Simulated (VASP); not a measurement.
Set up this calculation in VASP 6.6.1, as the native input.

| Item | Value |
| --- | --- |
| Task | single point |
| Functional | PBEsol |
| Dispersion | D3(BJ) |
| Potentials or basis | VASP PAW PBE potentials, release 64 (S, Mo_sv, W_sv, Se) |
| Cutoff | 520 eV |
| k mesh | 12 × 12 × 1 |
| Occupations | gaussian, width 0.04 eV |
| Spin | no spin polarisation |
| Dipole correction | yes |
| Further INCAR settings | ALGO = Fast; EDIFF = 1e-06; NBANDS = 35 |

The structure of MoWSeS3 (an interface model) lies in POSCAR:

```
MoWSeS3
1.0
    3.1489957537      0.0000000000      0.0000000000
   -1.5744978769      2.7271103191      0.0000000000
    0.0000000000      0.0000000000     24.5200000000
S Mo W Se
3 1 1 1
Direct
    0.6666666667      0.3333333333      0.3156778734
    0.6666666667      0.3333333333      0.4420952737
    0.0000000000      0.0000000000      0.5529830092
    0.3333333333      0.6666666667      0.3790199389
    0.3333333333      0.6666666667      0.6160451798
    0.0000000000      0.0000000000      0.6864299484
```

The cell was built by a generator and needn't be a form met in nature.

One way to write it, as run:

INCAR

```
SYSTEM = MoWSeS3
PREC = Accurate
ENCUT = 520
EDIFF = 1E-6
ISMEAR = 0
SIGMA = 0.04
LREAL = .FALSE.
LASPH = .TRUE.
NELM = 100
ALGO = Fast
ISIF = 2
LWAVE = .FALSE.
LCHARG = .FALSE.
LDIPOL = .TRUE.
IDIPOL = 3
DIPOL = 0.5 0.5 0.499
GGA = PS
IVDW = 12
NBANDS = 35
```

KPOINTS

```
Automatic mesh
0
G
  12 12 1
  0 0 0
```

Potentials or basis: VASP PAW PBE potentials, release 64 (S, Mo_sv, W_sv, Se).

Run with:

```sh
$ cat potpaw_PBE.64/S/POTCAR potpaw_PBE.64/Mo_sv/POTCAR potpaw_PBE.64/W_sv/POTCAR potpaw_PBE.64/Se/POTCAR > POTCAR
$ mpirun -np 1 vasp_std > vasp.out
```

It gave:

```yaml
Largest_force: 0.066 eV/Å
Band_gap_on_the_k_mesh: 0.91 eV, indirect (least direct gap 1.57 eV)
Dispersion_energy_per_atom: -0.338 eV
```

Caveat: the PAW data sets were made with another functional, which shifts forces and pressure a little; spin-orbit coupling is left out, which moves the levels of the heavy elements.

It took 100 s on 1 thread of Intel(R) Xeon(R) 6975P-C (Granite Rapids), with other jobs on the host, peak memory 0.43 GiB.
